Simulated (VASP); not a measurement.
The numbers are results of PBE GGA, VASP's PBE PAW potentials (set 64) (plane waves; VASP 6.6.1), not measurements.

VASP input:

File POSCAR:
```
LiIn
1.0
  0.0000000000   3.4074950000   3.4074950000
  3.4074950000   0.0000000000   3.4074950000
  3.4074950000   3.4074950000   0.0000000000
Li In
2 2
Cartesian
  0.0000000000   0.0000000000   0.0000000000
  1.7037475000   1.7037475000   1.7037475000
  3.4074950000   3.4074950000   3.4074950000
  5.1112425000   5.1112425000   5.1112425000
```

### KPOINTS
```
Automatic mesh
0
Gamma
6 6 6
0 0 0
```

INCAR:
```
! general
SYSTEM  = LiIn
PREC    = Accurate
ENCUT   = 520
LREAL   = .FALSE.
LASPH   = .TRUE.

! electronic loop
EDIFF   = 1E-6
NELM    = 100
ALGO    = Normal
LMAXMIX = 4

! smearing
ISMEAR  = 1
SIGMA   = 0.1

! functional
GGA     = PE

! ions
ISIF    = 2

! output
LWAVE   = .FALSE.
LCHARG  = .FALSE.
```

POTCAR, in this order: Li_sv In_d (PBE.64 set). Program: vasp_std.

Q: Predict the energy per atom (σ→0).

A: 
The energy per atom (σ→0) is -2.485 eV/atom.

**OSZICAR**
```
...
DAV:   5    -0.101069933891E+02   -0.19706E+00   -0.19697E+00   996   0.590E+00    0.519E+00
DAV:   6    -0.996317616382E+01    0.14382E+00   -0.33381E-01   796   0.972E+00    0.247E+00
DAV:   7    -0.994096733387E+01    0.22209E-01   -0.76132E-02   880   0.412E+00    0.617E-01
DAV:   8    -0.993928287397E+01    0.16845E-02   -0.88485E-03  1148   0.110E+00    0.191E-01
DAV:   9    -0.993935796841E+01   -0.75094E-04   -0.78574E-04   904   0.292E-01    0.562E-02
DAV:  10    -0.993935459129E+01    0.33771E-05   -0.53166E-05   808   0.588E-02    0.106E-02
DAV:  11    -0.993935489402E+01   -0.30273E-06   -0.52781E-06   920   0.176E-02
   1 F= -.99393549E+01 E0= -.99391531E+01  d E =-.605507E-03
```

The structure comes from a computed database's LiIn entry (Fd-3m); how it stands against other phases isn't given here. The cell was not relaxed at this level.
